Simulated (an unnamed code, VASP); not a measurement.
# PbCl2 (1T-PbCl2 5 layers, AA) in two plane-wave programs, part 2 of 2

One calculation is typed for both programs; each brings its own data sets. How far apart do they land? Of the first pair: The structure shown is the start of the unnamed-code relaxation below; VASP solves that cell, so the two are compared at the walk's first step.

VASP 6.6.1 and the unnamed code.

So far: The starting structure; the unnamed code: relaxation, PBE with D3(BJ).

## Step 3: VASP: single point, PBE with D3(BJ), start cell, pair 1

Level of this step: PBE with D3(BJ); plane waves and PAW (Cl, Pb_d) (VASP).

The same cell, functional, mesh and smearing now go to VASP, with its own data sets.

Lines of VASP's logs that name or quote its potential files are left out.

The input, INCAR:

```
SYSTEM = PbCl2
PREC = Accurate
ENCUT = 400
EDIFF = 1E-06
NELM = 120
ISMEAR = -1
SIGMA = 0.05
LREAL = .FALSE.
ALGO = Normal
GGA = PE
IVDW = 12
NBANDS = 86
LORBIT = 11
LWAVE = .FALSE.
LCHARG = .FALSE.
ISIF = 2
LDIPOL = .TRUE.
IDIPOL = 3
DIPOL = 0.5 0.5 0.5
LVHAR = .TRUE.
LASPH = .TRUE.
GGA_COMPAT = .FALSE.
EFERMI = MIDGAP
NELMDL = -8
KPAR = 4
```

The input, POSCAR:

```
PbCl2
1.0
    3.3746420000      0.0000000000      0.0000000000
   -1.6873210000      2.9225260000      0.0000000000
    0.0000000000      0.0000000000     84.7715560000
Cl Pb
10 5
Direct
    0.6666666096      0.3333332193      0.3415060589
    0.3333332193      0.6666664386      0.3756485371
    0.6666666096      0.3333332193      0.4122174070
    0.3333332193      0.6666664386      0.4463598969
    0.6666666096      0.3333332193      0.4829287668
    0.3333332193      0.6666664386      0.5170712450
    0.6666666096      0.3333332193      0.5536401149
    0.3333332193      0.6666664386      0.5877825930
    0.6666666096      0.3333332193      0.6243514629
    0.3333332193      0.6666664386      0.6584939411
    0.0000000000      0.0000000000      0.3585773039
    0.0000000000      0.0000000000      0.4292886520
    0.0000000000      0.0000000000      0.5000000000
    0.0000000000      0.0000000000      0.5707113598
    0.0000000000      0.0000000000      0.6414227079
```

The input, KPOINTS:

```
Automatic mesh
0
Gamma
12 12 1
0 0 0
```

The projector-augmented-wave data sets are Cl and Pb_d (PBE family, release 64).

On the command line:

```bash
mpirun -np 4 vasp_std
```

Numbers of over 12 decimals in the logs are rounded to 6 here.

The program printed:

```text
[banner, memory and clock lines left out]
running    4 mpi-ranks, on    1 nodes
 distrk:  each k-point on    1 cores,    4 groups
 distr:  one band on    1 cores,    1 groups

 POSCAR found type information on POSCAR ClPb
 POSCAR found :  2 types and      15 ions
 LDA part: xc-table for (Slater+PW92), standard interpolation
|                                                                             |
|           W    W    AA    RRRRR   N    N  II  N    N   GGGG   !!!           |
|           W    W   A  A   R    R  NN   N  II  NN   N  G    G  !!!           |
|           W    W  A    A  R    R  N N  N  II  N N  N  G       !!!           |
|           W WW W  AAAAAA  RRRRR   N  N N  II  N  N N  G  GGG   !            |
|           WW  WW  A    A  R   R   N   NN  II  N   NN  G    G                |
|           W    W  A    A  R    R  N    N  II  N    N   GGGG   !!!           |
|                                                                             |
|     One of the lattice vectors is very long (>50 A), but AMIN is rather     |
|     large. This can spoil convergence since charge sloshing might occur     |
|     along the long lattice vector. If problems with convergence are         |
|     observed, try to decrease AMIN to a smaller value (e.g. 0.01).          |
|     Note: This warning only applies if the self-consistency cycle is        |
|     used.                                                                   |
|                                                                             |

 POSCAR, INCAR and KPOINTS ok, starting setup
 FFT: planning ... GRIDC
 FFT: planning ... GRID_SOFT
 FFT: planning ... GRID
 WAVECAR not read
 entering main loop
       N       E                     dE             d eps       ncg     rms          rms(c)
DAV:   1     0.152738766815E+04    0.15274E+04   -0.53720E+04  3820   0.115E+03
DAV:   2     0.208138042021E+03   -0.13192E+04   -0.12799E+04  4096   0.345E+02
DAV:   3    -0.155340601759E+02   -0.22367E+03   -0.21936E+03  4416   0.182E+02
DAV:   4    -0.255167480111E+02   -0.99827E+01   -0.98938E+01  4122   0.430E+01
DAV:   5    -0.260186154520E+02   -0.50187E+00   -0.50004E+00  4818   0.886E+00
DAV:   6    -0.260350016342E+02   -0.16386E-01   -0.16366E-01  4556   0.140E+00
DAV:   7    -0.260353777507E+02   -0.37612E-03   -0.37590E-03  4906   0.218E-01
DAV:   8    -0.260353879984E+02   -0.10248E-04   -0.10240E-04  4556   0.314E-02    0.391E+01
DAV:   9    -0.243264376074E+02    0.17090E+01   -0.27902E+00  4980   0.882E+00    0.226E+01
DAV:  10    -0.242450532767E+02    0.81384E-01   -0.26953E+00  4800   0.625E+00    0.334E+00
DAV:  11    -0.241882328813E+02    0.56820E-01   -0.58843E-01  4844   0.534E+00    0.136E+00
DAV:  12    -0.241879118625E+02    0.32102E-03   -0.53111E-02  5018   0.198E+00    0.346E-01
DAV:  13    -0.241880459888E+02   -0.13413E-03   -0.50177E-03  4442   0.365E-01    0.125E-01
DAV:  14    -0.241879903385E+02    0.55650E-04   -0.63531E-04  5280   0.143E-01    0.338E-02
DAV:  15    -0.241880169366E+02   -0.26598E-04   -0.10991E-04  4916   0.475E-02    0.169E-02
DAV:  16    -0.241880486987E+02   -0.31762E-04   -0.19032E-05  4124   0.202E-02    0.599E-03
DAV:  17    -0.241880745054E+02   -0.25807E-04   -0.44590E-06  3616   0.113E-02    0.639E-03
DAV:  18    -0.241881071765E+02   -0.32671E-04   -0.15298E-06  2682   0.670E-03    0.261E-03
DAV:  19    -0.241881460797E+02   -0.38903E-04   -0.24309E-06  2850   0.762E-03    0.247E-03
DAV:  20    -0.241881789146E+02   -0.32835E-04   -0.19448E-06  2624   0.636E-03    0.203E-03
DAV:  21    -0.241881871690E+02   -0.82545E-05   -0.72793E-07  2688   0.390E-03    0.759E-04
DAV:  22    -0.241881887168E+02   -0.15478E-05   -0.12262E-07  2364   0.219E-03    0.602E-04
DAV:  23    -0.241881894187E+02   -0.70184E-06   -0.49618E-08  2296   0.144E-03
   1 F= -.29095277E+02 E0= -.29095277E+02  d E =-.364692E-08
```

OUTCAR, selected parts (step 3):

```text
ion  position               nearest neighbor table
   1  0.667  0.333  0.342-  11 2.43  11 2.43  11 2.43
   2  0.333  0.667  0.376-  11 2.43  11 2.43  11 2.43
   3  0.667  0.333  0.412-  12 2.43  12 2.43  12 2.43
   4  0.333  0.667  0.446-  12 2.43  12 2.43  12 2.43
   5  0.667  0.333  0.483-  13 2.43  13 2.43  13 2.43
   6  0.333  0.667  0.517-  13 2.43  13 2.43  13 2.43
   7  0.667  0.333  0.554-  14 2.43  14 2.43  14 2.43
   8  0.333  0.667  0.588-  14 2.43  14 2.43  14 2.43
   9  0.667  0.333  0.624-  15 2.43  15 2.43  15 2.43
  10  0.333  0.667  0.658-  15 2.43  15 2.43  15 2.43
  11  0.000  0.000  0.359-   2 2.43   2 2.43   2 2.43   1 2.43   1 2.43   1 2.43
  12  0.000  0.000  0.429-   4 2.43   3 2.43   3 2.43   4 2.43   4 2.43   3 2.43
  13  0.000  0.000  0.500-   5 2.43   5 2.43   6 2.43   5 2.43   6 2.43   6 2.43
  14  0.000  0.000  0.571-   8 2.43   8 2.43   8 2.43   7 2.43   7 2.43   7 2.43
  15  0.000  0.000  0.641-  10 2.43  10 2.43  10 2.43   9 2.43   9 2.43   9 2.43

  LATTYP: Found a hexagonal cell.
 ALAT       =     3.3746420000
 C/A-ratio  =    25.1201626721

 Subroutine GETGRP returns: Found 12 space group operations
 (whereof 12 operations were pure point group operations)

The static configuration has the point symmetry D_3d.

 Found     19 irreducible k-points:

   k-points           NKPTS =     19   k-points in BZ     NKDIM =     19   number of bands    NBANDS=     86

   dimension x,y,z NGX =    24 NGY =   24 NGZ =  560
   dimension x,y,z NGXF=    48 NGYF=   48 NGZF= 1120

   ENCUT  =  400.0 eV  29.40 Ry    5.42 a.u.   5.50  5.50138.24*2*pi/ulx,y,z

   NELECT =     140.0000    total number of electrons

 k-points in reciprocal lattice and weights: Automatic mesh
   0.00000000  0.00000000  0.00000000       0.007
   0.08333333  0.00000000  0.00000000       0.042
   0.16666667  0.00000000  0.00000000       0.042
   0.25000000  0.00000000  0.00000000       0.042
   0.33333333  0.00000000  0.00000000       0.042
   0.41666667  0.00000000  0.00000000       0.042
   0.50000000  0.00000000  0.00000000       0.021
   0.08333333  0.08333333  0.00000000       0.042
   0.16666667  0.08333333  0.00000000       0.083
[...]
0.33333333  0.25000000  0.00000000       0.083
   0.33333333  0.33333333  0.00000000       0.014

 dipolmoment           0.000000      0.000000     -0.000032 electrons x Angstroem

 average (electrostatic) potential at core
       1 -97.2162       2 -97.2171       3 -97.2170       4 -97.2171       5 -97.2171
       6 -97.2171       7 -97.2173       8 -97.2174       9 -97.2175      10 -97.2168
      11 -97.6764      12 -97.6747      13 -97.6748      14 -97.6750      15 -97.6770

 E-fermi :   0.9647

 k-point     1 :       0.0000    0.0000    0.0000
  band No.  band energies     occupation
    ...
     66      -1.1601      2.00000
     67      -0.9583      2.00000
     68      -0.6790      2.00000
     69      -0.3957      2.00000
     70      -0.1845      2.00000
     71       1.8130      0.00000
     72       1.8278      0.00000
     73       1.8462      0.00000
     74       1.8625      0.00000
     75       1.8729      0.00000
    ...

 k-point     2 :       0.0833    0.0000    0.0000
  band No.  band energies     occupation
    ...
     66      -0.8121      2.00000
     67      -0.6586      2.00000
     68      -0.4435      2.00000
     69      -0.2248      2.00000
     70      -0.0629      2.00000
     71       2.2315      0.00000
     72       2.2462      0.00000
     73       2.2651      0.00000
     74       2.2823      0.00000
     75       2.2936      0.00000
    ...

 k-point     3 :       0.1667    0.0000    0.0000
  band No.  band energies     occupation
    ...
     66      -0.3132      2.00000
     67      -0.2507      2.00000
     68      -0.1612      2.00000
     69      -0.0672      2.00000
     70       0.0048      2.00000
     71       2.8533      0.00000
     72       2.8813      0.00000
     73       2.9296      0.00000
     74       2.9857      0.00000
     75       3.0299      0.00000
    ...

 Edisp (eV)   -4.90709

  Total     120.29101   120.29103   105.68309    -0.00000    -0.00000     0.00000
  in kB     230.51942   230.51946   202.52556    -0.00000    -0.00000     0.00000
  external pressure =      221.19 kB  Pullay stress =        0.00 kB

  energy-cutoff  :      400.00
  volume of cell :      836.06
      direct lattice vectors                 reciprocal lattice vectors
     3.374642000  0.000000000  0.000000000     0.296327729  0.171084877  0.000000000
    -1.687321000  2.922526000  0.000000000     0.000000000  0.342169753  0.000000000
     0.000000000  0.000000000 84.771556000     0.000000000  0.000000000  0.011796410

 POSITION                                       TOTAL-FORCE (eV/Angst)
 -----------------------------------------------------------------------------------
      1.68732      0.97418     28.95000        -0.000000     -0.000000     -7.404419
      0.00000      1.94835     31.84431        -0.000000     -0.000000      7.372709
      1.68732      0.97418     34.94431        -0.000000     -0.000000     -7.354024
      0.00000      1.94835     37.83862        -0.000000     -0.000000      7.356167
      1.68732      0.97418     40.93862         0.000000     -0.000000     -7.355526
      0.00000      1.94835     43.83293         0.000000      0.000000      7.355526
      1.68732      0.97418     46.93293         0.000000      0.000000     -7.356167
      0.00000      1.94835     49.82724        -0.000000      0.000000      7.354024
      1.68732      0.97418     52.92725         0.000000      0.000000     -7.372709
      0.00000      1.94835     55.82156         0.000000      0.000000      7.404419
      0.00000      0.00000     30.39716        -0.000000      0.000000      0.060047
      0.00000      0.00000     36.39147         0.000000     -0.000000      0.003185
      0.00000      0.00000     42.38578        -0.000000     -0.000000     -0.000000
      0.00000      0.00000     48.38009        -0.000000      0.000000     -0.003185
      0.00000      0.00000     54.37440         0.000000     -0.000000     -0.060047
 -----------------------------------------------------------------------------------
    total drift:                                0.000001      0.004498     -0.006675

  FREE ENERGIE OF THE ION-ELECTRON SYSTEM (eV)
  ---------------------------------------------------
  free  energy   TOTEN  =       -29.0952765220 eV

  energy  without entropy=      -29.0952765183  energy(sigma->0) =      -29.09527652

 vacuum level on the upper side and lower side of the slab         4.414         4.414

 total charge
# of ion       s       p       d       tot
------------------------------------------
    1        1.628   3.629   0.000   5.257
    2        1.629   3.630   0.000   5.259
    3        1.629   3.630   0.000   5.259
    4        1.629   3.630   0.000   5.259
    5        1.629   3.630   0.000   5.259
    6        1.629   3.630   0.000   5.259
    7        1.629   3.630   0.000   5.259
    8        1.629   3.630   0.000   5.259
    9        1.629   3.630   0.000   5.259
   10        1.628   3.629   0.000   5.257
   11        1.600   0.837   9.988  12.424
   12        1.600   0.837   9.988  12.425
   13        1.600   0.837   9.988  12.425
   14        1.600   0.837   9.988  12.425
   15        1.600   0.837   9.988  12.424
--------------------------------------------------
tot         24.286  40.483  49.941 114.710

[... 3 further parts left out ...]
```

## Step 4: Differences

Known differences besides the potentials themselves: the unnamed code cuts the interaction across the vacuum, VASP repeats the sheet with a dipole correction (LDIPOL); the cutoff is 420 eV in the unnamed code and 400 eV in VASP. Total energies have different zeros and are not compared.

Forces on 8 of the 15 atoms, those with the largest forces and the largest differences (eV/Å; atoms numbered as in POSCAR):

```csv
atom,"unnamed code x, y, z","VASP x, y, z"
Cl1,"0.000, 0.000, -7.411","0.000, 0.000, -7.404"
Cl2,"0.000, 0.000, 7.379","0.000, 0.000, 7.373"
Cl4,"0.000, 0.000, 7.362","0.000, 0.000, 7.356"
Cl6,"0.000, 0.000, 7.361","0.000, 0.000, 7.356"
Cl7,"0.000, 0.000, -7.362","0.000, 0.000, -7.356"
Cl8,"0.000, 0.000, 7.360","0.000, 0.000, 7.354"
Cl9,"0.000, 0.000, -7.379","0.000, 0.000, -7.373"
Cl10,"0.000, 0.000, 7.411","0.000, 0.000, 7.404"
```

The forces differ by 2.9 meV/Å r.m.s., which is 0.1 % of the r.m.s. force of 3.474 eV/Å (both taken over all components). Where the cell holds vacuum, a pressure given here is an average over it and none of the material.

## Step 5: unnamed code: relaxation, PBE with D3(BJ)

This run makes the geometry at which the two programs are then compared.

The structure compared here is the end of the unnamed-code relaxation.

This is the run of step 2 again, met here at its other cell.

## Step 6: VASP: single point, PBE with D3(BJ), relaxed cell, pair 2

The same cell, functional, mesh and smearing now go to VASP, with its own data sets.

INCAR is that of step 3.

The input, POSCAR:

```
PbCl2
1.0
    4.3504710442      0.0000000000      0.0000000000
   -2.1752355221      3.7676184427      0.0000000000
    0.0000000000      0.0000000000     84.7715564420
Cl Pb
10 5
Direct
    0.6666666667      0.3333333333      0.3479167011
    0.3333333333      0.6666666667      0.3832557738
    0.6666666667      0.3333333333      0.4153182105
    0.3333333333      0.6666666667      0.4504771995
    0.6666666667      0.3333333333      0.4824243673
    0.3333333333      0.6666666667      0.5175756327
    0.6666666667      0.3333333333      0.5495228005
    0.3333333333      0.6666666667      0.5846817895
    0.6666666667      0.3333333333      0.6167442262
    0.3333333333      0.6666666667      0.6520832989
    0.0000000000      0.0000000000      0.3656505876
    0.0000000000      0.0000000000      0.4329002914
    0.0000000000      0.0000000000      0.5000000000
    0.0000000000      0.0000000000      0.5670997086
    0.0000000000      0.0000000000      0.6343494124
```

KPOINTS is that of step 3.

On the command line:

```bash
mpirun -np 4 vasp_std
```

The program printed:

```text
[banner, memory and clock lines left out]
running    4 mpi-ranks, on    1 nodes
[...]
LDA part: xc-table for (Slater+PW92), standard interpolation
 [... a notice as in an earlier step ...]

 POSCAR, INCAR and KPOINTS ok, starting setup
[...]
entering main loop
       N       E                     dE             d eps       ncg     rms          rms(c)
DAV:   1     0.132649455878E+04    0.13265E+04   -0.48385E+04  4004   0.104E+03
DAV:   2     0.181044344059E+03   -0.11455E+04   -0.11140E+04  4232   0.307E+02
DAV:   3    -0.473093308810E+02   -0.22835E+03   -0.22619E+03  4400   0.160E+02
DAV:   4    -0.561007828108E+02   -0.87915E+01   -0.87233E+01  3708   0.402E+01
[...]
DAV:  25    -0.531427955441E+02   -0.18275E-05   -0.55595E-08  2054   0.135E-03    0.288E-04
DAV:  26    -0.531427967465E+02   -0.12025E-05   -0.48521E-08  2096   0.708E-04    0.194E-04
DAV:  27    -0.531427972582E+02   -0.51170E-06   -0.99202E-09  1910   0.700E-04
   1 F= -.56139326E+02 E0= -.56139326E+02  d E =-.171780E-12
```

Hardware: 4 MPI ranks of Intel Xeon 6975P-C (Granite Rapids), shared host.

OUTCAR, selected parts (step 6):

```text
 Edisp (eV)   -2.99653

  Total      -0.29489    -0.29489    -0.22544     0.00000     0.00000     0.00000
  in kB      -0.34004    -0.34004    -0.25995     0.00000     0.00000     0.00000
  external pressure =       -0.31 kB  Pullay stress =        0.00 kB

 POSITION                                       TOTAL-FORCE (eV/Angst)
 -----------------------------------------------------------------------------------
      2.17524      1.25587     29.49344        -0.000000      0.000000      0.000020
     -0.00000      2.51175     32.48919         0.000000     -0.000000     -0.000771
      2.17524      1.25587     35.20717         0.000000      0.000000      0.001471
     -0.00000      2.51175     38.18765        -0.000000      0.000000     -0.001035
      2.17524      1.25587     40.89586         0.000000      0.000000      0.001283
     -0.00000      2.51175     43.87569         0.000000     -0.000000     -0.001283
      2.17524      1.25587     46.58390        -0.000000     -0.000000      0.001035
     -0.00000      2.51175     49.56439         0.000000     -0.000000     -0.001471
      2.17524      1.25587     52.28237        -0.000000      0.000000      0.000771
     -0.00000      2.51175     55.27812         0.000000     -0.000000     -0.000020
      0.00000      0.00000     30.99677         0.000000      0.000000      0.000217
      0.00000      0.00000     36.69763        -0.000000      0.000000      0.000451
      0.00000      0.00000     42.38578        -0.000000      0.000000      0.000000
      0.00000      0.00000     48.07392         0.000000      0.000000     -0.000451
      0.00000      0.00000     53.77479        -0.000000      0.000000     -0.000217
 -----------------------------------------------------------------------------------
    total drift:                               -0.000000      0.000000      0.000000

  FREE ENERGIE OF THE ION-ELECTRON SYSTEM (eV)
  ---------------------------------------------------
  free  energy   TOTEN  =       -56.1393262352 eV

  energy  without entropy=      -56.1393262352  energy(sigma->0) =      -56.13932624

[... 1 part as in an earlier step ...]

[... 2 further parts left out ...]
[key lines of the parts left out:]
E-fermi :  -2.9397
```

## Step 7: Differences

The two programs side by side:

```csv
quantity,unnamed code,VASP,difference
gap on the k mesh (eV),2.785,2.787,-0.002
```

A gap on the mesh is an upper bound, since the band edges may lie between its points; neither run holds spin-orbit coupling, which can move the band edges of a compound of Pb. Where the cell holds vacuum, a pressure given here is an average over it and none of the material.

## Step 8: What came out

| Item | Value |
| --- | --- |
| r.m.s. force difference (single point, PBE with D3(BJ), start cell, pair 1) | 0.082 % of the r.m.s. force |
| difference in gap on the k mesh (single point, PBE with D3(BJ), relaxed cell, pair 2) | -0.0022 eV |

In words: The difference in gap on the k mesh is -0.0022 eV (single point, PBE with D3(BJ), relaxed cell, pair 2), within the 0.08 eV picked in this series as the mark of a large difference. Such differences can come from data sets, numerical settings and the points named under the comparisons, not from the functional's error against experiment.

[Lines on the potential files, build, host, timing and source positions are cut from VASP's logs without a mark.]

[Logs are printed without paths, hosts, clocks, repeated set-up lines and the standing remarks that a program may print on its own settings, such as how far it seeks lower states.]

[Hosts, paths, dates, database ids (printed as entryN), source tags and the programs' standing remarks are cut or masked in the printed files.]

[VASP runs that did not converge can be left out without a line of their own.]
